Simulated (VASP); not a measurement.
Given:

```yaml
crystal:
  lattice:
    - [3.50357, 0.00000, 0.00000]
    - [0.00000, 3.50357, 0.00000]
    - [0.00000, 0.00000, 3.50357]
  atoms:
    - { symbol: Si, position: [0.00000, 0.00000, 0.00000] }
    - { symbol: Ni, position: [0.00000, 0.50000, 0.50000] }
    - { symbol: Ni, position: [0.50000, 0.00000, 0.50000] }
    - { symbol: Ni, position: [0.50000, 0.50000, 0.00000] }
```

Calculation: PBE GGA, VASP's PBE PAW potentials (set 64) (plane waves; VASP 6.6.1). Settings: 480 eV cut-off, 8×8×8 Γ-centred mesh, first-order Methfessel-Paxton smearing of 0.10 eV, potentials Si Ni.

Stress in GPa, positive for a compressed cell; the cube axes lie along x, y and z, and the ions stay on their sites.

```json
[
 {"strain": "none", "σxx": "0.47", "σyy": "0.47", "σzz": "0.47"},
 {"strain": "εxx = +1.0 %, εyy = +1.0 %, εzz = +1.0 %", "σxx": "-5.47", "σyy": "-5.47", "σzz": "-5.47"},
 {"strain": "εxx = -2.0 %, εzz = -2.0 %", "σxx": "11.25", "σyy": "7.60", "σzz": "11.25"}
]
```

Q: Fit C11 and C12 to these rows, and predict the stress for εxx = +4.0 %, εzz = +4.0 %.

A: Least squares on Δσ_i = −C11 ε_i − C12 (ε_j + ε_k) over all components shown gives C11 = 346 GPa and C12 = 163 GPa, and so σxx, σyy, σzz = -19.91, -12.61, -19.91 GPa. The run gave -14.81, -10.42, -14.81 GPa; the difference holds the non-linear terms and numerical noise.

Left out are shears, moved atoms, failed runs and, from the fit, strains over 2.5 %.

The compound is Ni3Si in the L1_2 structure. The run is not spin-polarised, so no magnetic state was tried.
